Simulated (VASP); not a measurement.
Take BN (space group F-43m), without spin-orbit terms, in VASP with PAW potentials, and its band gap. mBJ is a potential without an energy functional, so only the levels count.

Task: One run gives 4.28 eV. Which level is it?
A. r2SCAN (own cell)
B. mBJ (TB09) (starting cell)
C. PBEsol (own cell)
D. HSE06 (starting cell)

Result: C, PBEsol (own cell).  The others give 5.78 (HSE06 (starting cell)), 4.98 (r2SCAN (own cell)), 5.78 (mBJ (TB09) (starting cell)).

Only levels that ran to the end are used. Left out are those held back, those with too coarse a band path, GW runs whose mesh misses a band edge, hybrids' fits of cells that aren't cubic and levels without matching references; a question may draw on a part of the rest.

The structure comes from a computed database's BN entry (F-43m); how it stands against other phases isn't given here.
